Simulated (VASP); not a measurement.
Computed with PBEsol GGA + U (Dudarev), VASP's PBE PAW potentials (set 64) (plane waves; VASP).

A VASP calculation is set up with these files.

**POSCAR**
```
NaTaO3
1
    4.0386610000     0.0000000000     0.0000000000
    0.0000000000     4.0386610000     0.0000000000
    0.0000000000     0.0000000000     4.0386610000
Na Ta O
1 1 3
Direct
  0.0000000000   0.0000000000   0.0000000000
  0.5000000000   0.5000000000   0.5000000000
  0.5000000000   0.0000000000   0.5000000000
  0.0000000000   0.5000000000   0.5000000000
  0.5000000000   0.5000000000   0.0000000000
```

**INCAR**
```
ALGO=Normal
EDIFF=1E-6
ENCUT=400
GGA=PS
ISIF=2
ISMEAR=0
LASPH=.TRUE.
LCHARG=.FALSE.
LDAU=.TRUE.
LDAUJ=0 0 0
LDAUL=-1 2 -1
LDAUTYPE=2
LDAUU=0 2.0 0
LMAXMIX=6
LREAL=.FALSE.
LWAVE=.FALSE.
NELM=100
PREC=Accurate
SIGMA=0.01
SYSTEM=NaTaO3
```

File KPOINTS:
```
Automatic mesh
0
Gamma
6 6 6
0 0 0
```

POTCAR, in this order: Na_pv Ta_pv O (PBE.64 set). Program: vasp_std.

At this cut-off the stress carries a Pulay error, which pulls relaxed volumes low.

### Question
What does the run give for the energy per atom (σ→0), pressure?

### Answer

The energy per atom (σ→0) is -8.248 eV/atom and the pressure comes out as -14.94 GPa.

**OSZICAR**
```
...
DAV:   7    -0.413253485377E+02    0.22121E+00   -0.17316E+00   958   0.955E+00    0.752E+00
DAV:   8    -0.412488187690E+02    0.76530E-01   -0.33801E-01  1152   0.499E+00    0.675E-01
DAV:   9    -0.412441945870E+02    0.46242E-02   -0.11514E-02  1012   0.904E-01    0.259E-01
DAV:  10    -0.412423678109E+02    0.18268E-02   -0.12959E-02  1130   0.888E-01    0.577E-02
DAV:  11    -0.412423371494E+02    0.30661E-04   -0.59276E-04  1036   0.196E-01    0.273E-02
DAV:  12    -0.412423451073E+02   -0.79579E-05   -0.34171E-05   994   0.577E-02    0.652E-03
DAV:  13    -0.412423447064E+02    0.40084E-06   -0.41702E-06  1078   0.182E-02
   1 F= -.41242345E+02 E0= -.41242345E+02  d E =-.357799E-30
```

The structure comes from a computed database's NaTaO3 entry (Pm-3m); how it stands against other phases isn't given here. The lattice was scaled from that entry's and not relaxed at this level; the large negative pressure shows that the cell is stretched and would shrink if relaxed. The run is one of a series of settings (LDAU = .TRUE., LDAUJ = 0 0 0, LDAUL = -1 2 -1, LDAUTYPE = 2, LDAUU = 0 2.0 0 against the base run), some of them coarse on purpose.
